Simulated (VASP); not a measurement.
# AgPb2 (P1) in VASP: single point with r2SCAN

Aim: the single point of AgPb2 with r2SCAN.

Program: VASP 6.6.1. These are calculated values, not measurements. Logs are shortened: lines on timing, memory, paths and dates and some standing lists are left out, and cuts for length are marked.

## 1. The crystal as given

The typed cell holds 6 atoms: a = 5.983 Å, b = 5.987 Å, c = 5.987 Å, α = 104.46°, β = 120.00°, γ = 60.03°.

The cell was built by a generator and needn't be a form met in nature.

## 2. Single point, r2SCAN

Contents of POSCAR:

```
AgPb2
1.0
   -0.0010873500     -0.0008087200      5.9828711500
    3.6671415400     -3.6671988700      2.9912650800
    3.6674805200      3.6664505000     -2.9925978600
Ag Pb
2 4
Direct
    0.2507020000      0.9867130000      0.9926780000
    0.7675480000      0.0062270000      0.0102590000
    0.6560370000      0.5068750000      0.8065730000
    0.1509140000      0.1928430000      0.5115380000
    0.3474510000      0.4984710000      0.1855550000
    0.8612630000      0.7978380000      0.5132180000
```

Contents of INCAR.step1:

```
PREC = Accurate ; ENCUT = 520
ISMEAR = -5 ; SIGMA = 0.1
LREAL = F ; LASPH = T
NELM = 100 ; LMAXMIX = 4
GGA = PE ; ALGO = Normal
EDIFF = 1E-4 ; LWAVE = T
LCHARG = F
```

Contents of INCAR.step2:

```
PREC = Accurate ; ENCUT = 520
EDIFF = 1E-7 ; ISMEAR = -1
SIGMA = 0.1 ; LREAL = F
LASPH = T ; NELM = 100
ALGO = Normal ; ISIF = 2
LWAVE = F ; LCHARG = F
LMAXMIX = 4 ; METAGGA = R2SCAN
LMIXTAU = T ; LORBIT = 11
ISTART = 1
```

Contents of KPOINTS:

```
Automatic mesh
0
Gamma
  4 4 4
```

Potentials or basis: VASP PAW PBE potentials, release 64 (Ag, Pb_d).

Started as:

```sh
> cat potpaw_PBE.64/Ag/POTCAR potpaw_PBE.64/Pb_d/POTCAR > POTCAR
> cp INCAR.step1 INCAR
> mpirun -np 1 vasp_std > vasp.out
> cp INCAR.step2 INCAR
> mpirun -np 1 vasp_std > vasp.out
```

OUTCAR:

```text
PREC = Accurate
   ENCUT = 520
   EDIFF = 1E-7
   ISMEAR = -1
   LREAL = F
   LASPH = T
   NELM = 100
   ISIF = 2
   METAGGA = R2SCAN
   LORBIT = 11
   ISTART = 1

 ion  position               nearest neighbor table
   1  0.251  0.987  0.993-   2 2.89   6 3.04   4 3.08   3 3.09   5 3.09   2 3.10   3 3.21   5 3.22
                             6 3.25   4 3.28
   2  0.768  0.006  0.010-   1 2.89   4 3.09   1 3.10   5 3.13   5 3.13   6 3.14   3 3.15   3 3.20
                             4 3.21   6 3.23
   3  0.656  0.507  0.807-   1 3.09   2 3.15   2 3.20   1 3.21   5 3.22   5 3.57   5 3.59   4 3.66
                             6 3.67   6 3.69   4 3.80   4 3.87   6 3.96   6 3.98   4 4.00
   4  0.151  0.193  0.512-   1 3.08   2 3.09   6 3.14   2 3.21   1 3.28   6 3.57   3 3.66   6 3.69
                             5 3.73   3 3.80   5 3.84   5 3.84   3 3.87   5 3.98   3 4.00
   5  0.347  0.498  0.186-   1 3.09   2 3.13   2 3.13   3 3.22   1 3.22   3 3.57   3 3.59   4 3.73
                             6 3.77   6 3.78   6 3.82   4 3.84   4 3.84   4 3.98   6 4.01
   6  0.861  0.798  0.513-   1 3.04   2 3.14   4 3.14   2 3.23   1 3.25   4 3.57   3 3.67   4 3.69
                             3 3.69   5 3.77   5 3.78   5 3.82   3 3.96   3 3.98   5 4.01

  LATTYP: Found a triclinic cell.
 ALAT       =     5.9873963110
 B/A-ratio  =     1.7320390681
 C/A-ratio  =     0.9999306345
 COS(alpha) =     0.0000135466
 COS(beta)  =     0.2496228207
 COS(gamma) =     0.8662434907

  Lattice vectors:

 A1 = (  -3.6674805200,  -3.6664505000,   2.9925978600)
 A2 = (  -7.3338736900,  -7.3320922800,   0.0023245700)
 A3 = (   3.6671415400,  -3.6671988700,   2.9912650800)

Analysis of symmetry for initial positions (statically):
=====================================================================
 Subroutine PRICEL returns:
 Original cell was already a primitive cell.

 Routine SETGRP: Setting up the symmetry group for a
 triclinic supercell.

 Subroutine GETGRP returns: Found  1 space group operations
 (whereof  1 operations were pure point group operations)
 out of a pool of  2 trial point group operations.

The static configuration has the point symmetry C_1 .

Analysis of symmetry for dynamics (positions and initial velocities):
=====================================================================
 Subroutine PRICEL returns:
 Original cell was already a primitive cell.

 Routine SETGRP: Setting up the symmetry group for a
 triclinic supercell.

 Subroutine GETGRP returns: Found  1 space group operations
 (whereof  1 operations were pure point group operations)
 out of a pool of  2 trial point group operations.

The dynamic configuration has the point symmetry C_1 .

 Subroutine INISYM returns: Found  1 space group operations
 (whereof  1 operations are pure point group operations),
 and found     1 'primitive' translations

----------------------------------------------------------------------------------------

                                     Primitive cell

  volume of cell :     160.8902

  direct lattice vectors                    reciprocal lattice vectors
    -0.001087350 -0.000808720  5.982871150     0.000044292  0.136395412  0.167162275
     3.667141540 -3.667198870  2.991265080     0.136325765 -0.136358885  0.000006344
     3.667480520  3.666450500 -2.992597860     0.136353600  0.136386720  0.000043217

  length of vectors
     5.982871303  5.986980993  5.987396311     0.215747391  0.192817166  0.192856536

  position of ions in fractional coordinates (direct lattice)
     0.250702000  0.986713000  0.992678000
     0.767548000  0.006227000  0.010259000
     0.656037000  0.506875000  0.806573000
     0.150914000  0.192843000  0.511538000
     0.347451000  0.498471000  0.185555000
     0.861263000  0.797838000  0.513218000

  ion indices of the primitive-cell ions
   primitive index   ion index
                 1           1
                 2           2
                 3           3
                 4           4
                 5           5
                 6           6

----------------------------------------------------------------------------------------

 KPOINTS: Automatic mesh

Automatic generation of k-mesh.
 Grid dimensions read from file:
 generate k-points for:    4    4    4

 Generating k-lattice:

  Cartesian coordinates                     Fractional coordinates (reciprocal lattice)
     0.000011073  0.034098853  0.041790569     0.250000000 -0.000000000  0.000000000
     0.034081441 -0.034089721  0.000001586     0.000000000  0.250000000  0.000000000
     0.034088400  0.034096680  0.000010804     0.000000000  0.000000000  0.250000000

  Length of vectors
     0.053936848  0.048204292  0.048214134

  Shift w.r.t. Gamma in fractional coordinates (k-lattice)
     0.000000000  0.000000000  0.000000000

 Subroutine IBZKPT returns following result:
 ===========================================

 Found     36 irreducible k-points:

 Following reciprocal coordinates:
            Coordinates               Weight
  0.000000  0.000000  0.000000      1.000000
  0.250000  0.000000 -0.000000      2.000000
  0.500000  0.000000 -0.000000      1.000000
  0.000000  0.250000  0.000000      2.000000
  0.250000  0.250000  0.000000      2.000000
  0.500000  0.250000 -0.000000      2.000000
[... 16 lines left out ...]
  0.000000 -0.250000  0.250000      2.000000
  0.250000 -0.250000  0.250000      2.000000
 [... further k-points ...]
   k-points           NKPTS =     36   k-points in BZ     NKDIM =     36   number of bands    NBANDS=     46
   number of dos      NEDOS =    301   number of ions     NIONS =      6
   total plane-waves  NPLWV = 110592
   dimension x,y,z NGX =    48 NGY =   48 NGZ =   48
   dimension x,y,z NGXF=    96 NGYF=   96 NGZF=   96
   ions per type =               2   4
   NGX,Y,Z   is equivalent  to a cutoff of  13.34, 13.33, 13.33 a.u.
   NGXF,Y,Z  is equivalent  to a cutoff of  26.68, 26.66, 26.66 a.u.
 SYSTEM =  unknown system
   PREC   = accura    normal or accurate (medium, high low for compatibility)
   ISTART =      1    job   : 0-new  1-cont  2-samecut
   ICHARG =      0    charge: 1-file 2-atom 10-const
   ISPIN  =      1    spin polarized calculation?
   LNONCOLLINEAR =      F non collinear calculations
   LSORBIT =      F    spin-orbit coupling
   LASPH  =      T    aspherical Exc in radial PAW
   ENCUT  =  520.0 eV  38.22 Ry    6.18 a.u.  11.12 11.13 11.13*2*pi/ulx,y,z
   NELM   =    100;   NELMIN=  2; NELMDL=  0     # of ELM steps
   EDIFF  = 0.1E-06   stopping-criterion for ELM
   LREAL  =      F    real-space projection
   EDIFFG = 0.1E-05   stopping-criterion for IOM
   NSW    =      0    number of steps for IOM
   IBRION =     -1    ionic relax: 0-MD 1-quasi-New 2-CG
   NFREE  =      0    steps in history (QN), initial steepest desc. (CG)
   ISIF   =      2    stress and relaxation
   ISYM   =      2    0-nonsym 1-usesym 2-fastsym
   POTIM  = 0.5000    time-step for ionic-motion
   TEBEG  =    0.0;   TEEND  =   0.0 temperature during run
   PSTRESS=    0.0 pullay stress
   NELECT =      78.0000    total number of electrons
   NUPDOWN=      -1.0000    fix difference up-down
   EMIN   =  10.00;   EMAX   =-10.00  energy-range for DOS
   EFERMI =   0.00;   METHOD = LEGACY
   ISMEAR =    -1;   SIGMA  =   0.10  broadening in eV -4-tet -1-fermi 0-gaus
   EFERMI_NEDOS =   21; number of points for ismear=-14 and -15
   IALGO  =     38    algorithm
   IMIX   =      4    mixing-type and parameters
     AMIX     =   0.40;   BMIX     =  1.00
     AMIX_MAG =   1.60;   BMIX_MAG =  1.00
  volume/ion in A,a.u.               =      26.82       180.96
  Fermi-wavevector in a.u.,A,eV,Ry     =   1.286066  2.430312 22.503560  1.653965
  Thomas-Fermi vector in A             =   2.418162
   LORBIT       =     11    0 simple, 1 ext, 2 COOP (PROOUT), +10 PAW based schemes
   METAGGA = R2SCAN    functional components
   LHFCALC =     F    Hartree Fock is set to
   AEXX    =    0.0000 exact exchange contribution
   IVDW    =     0    specifies the selected vdW correction
   LEPSILON=     F    determine dielectric tensor
   LRPA    =     F    only Hartree local field effects (RPA)
 non-spin polarized calculation
  energy-cutoff  :      520.00
  volume of cell :      160.89
 maximum number of plane-waves:      4376
 NGX is ok and might be reduce to    48
   NGX = 23   NGY = 23   NGZ = 23

 number of electron      78.0000001 magnetization

 Free energy of the ion-electron system (eV)
  ---------------------------------------------------
  ext. energy  EPLUGINS =         0.00000000
  ---------------------------------------------------
  free energy    TOTEN  =      -267.61639179 eV

  energy without entropy =     -267.52101505  energy(sigma->0) =     -267.56870342

 E-fermi :   7.2121     XC(G=0): -11.1684

 val. band max:        7.1494431433   @ k =   0.0000   0.2500   0.5000
 cond. band min:       7.2938371283   @ k =   0.5000   0.0000  -0.0000
 fundamental gap:      0.1443939850
 Fermi energy:         7.2121120707

 k-point     1 :       0.0000    0.0000    0.0000
  band No.  band energies     occupation
      1     -10.6278      2.00000
      2     -10.5832      2.00000
      3     -10.5699      2.00000
      4     -10.5595      2.00000
      5     -10.5453      2.00000
      6     -10.5256      2.00000
[... 38 lines left out ...]
     45      10.2551      0.00000
     46      11.3239      0.00000

 k-point     2 :       0.2500    0.0000   -0.0000
  band No.  band energies     occupation
      1     -10.6373      2.00000
      2     -10.6042      2.00000
      3     -10.5792      2.00000
      4     -10.5449      2.00000
      5     -10.5371      2.00000
      6     -10.5226      2.00000
[... 1070 lines left out ...]
 k-point    24 :       0.2500   -0.2500    0.2500
  band No.  band energies     occupation
      1     -10.6580      2.00000
      2     -10.6215      2.00000
      3     -10.5848      2.00000
      4     -10.5541      2.00000
      5     -10.5285      2.00000
      6     -10.5195      2.00000
[... 38 lines left out ...]
     45      10.8980      0.00000
     46      11.7112      0.00000

 [... further k-points ...]
[... 5 lines left out ...]
  --------------------------------------------------------------------------------------
  -------------------------------------------------------------------------------------
  Total       -0.9122787     -0.9850086     -2.1480872     -0.2729174     -0.0428760      0.0367414
  in kB       -9.0846564     -9.8089153    -21.3910882     -2.7177667     -0.4269675      0.3658784
  external PRESSURE =     -13.4282200 kB  Pullay stress =       0.0000000 kB

 VOLUME and BASIS-vectors are now :
 -----------------------------------------------------------------------------
  energy-cutoff  :      520.00
  volume of cell :      160.89
      direct lattice vectors                 reciprocal lattice vectors
    -0.001087350 -0.000808720  5.982871150     0.000044292  0.136395412  0.167162275
     3.667141540 -3.667198870  2.991265080     0.136325765 -0.136358885  0.000006344
     3.667480520  3.666450500 -2.992597860     0.136353600  0.136386720  0.000043217

 POSITION                                       TOTAL-FORCE (eV/Angst)
 -----------------------------------------------------------------------------------
      7.25877      0.02093      1.48075         0.232720      0.045981      0.187172
      0.05963      0.01416      4.58007        -0.044308     -0.021622     -0.243898
      4.81616      1.09792      3.02743         0.159258      0.223246      0.066366
      2.58307      1.16821     -0.05108        -0.344406      0.304688      0.115435
      2.50811     -1.14795      3.01452        -0.209010     -0.068899     -0.037566
      4.80707     -1.04484      6.00352         0.205746     -0.483394     -0.087509
 -----------------------------------------------------------------------------------
    total drift:                                0.000245      0.000015      0.000144

  FREE ENERGIE OF THE ION-ELECTRON SYSTEM (eV)
  ---------------------------------------------------
  free  energy   TOTEN  =      -267.6163917884 eV

  energy  without entropy=     -267.5210150539  energy(sigma->0) =     -267.56870342

 total charge

# of ion       s       p       d       tot
------------------------------------------
    1        0.436   0.251   9.165   9.853
    2        0.434   0.249   9.166   9.848
    3        1.372   0.766   9.798  11.936
    4        1.369   0.773   9.798  11.940
    5        1.368   0.771   9.798  11.937
    6        1.370   0.771   9.799  11.940
--------------------------------------------------
tot          6.349   3.582  57.524  67.454
```

Wall time 12 min (1 thread of Intel Xeon 6975P-C (Granite Rapids), shared host); peak memory 0.48 GiB.

Results:

```yaml
Free_energy: -267.6164 eV
Pressure: -1.3 GPa
Largest_force: 0.533 eV/Å
Band_gap_on_the_k_mesh: none (metal or under the smearing width)
Valence_electrons_inside_the_program's_atomic_spheres: Ag 9.85; Pb 11.94
```

Forces on the atoms (eV/Å):
```
Ag   0.233  0.046  0.187
Ag  -0.044 -0.022 -0.244
Pb   0.159  0.223  0.066
Pb  -0.344  0.305  0.115
Pb  -0.209 -0.069 -0.038
Pb   0.206 -0.483 -0.088
```

Caveat: the PAW data sets were made with another functional, which shifts forces and pressure a little; tetrahedron occupations give inexact forces and stress in metals.
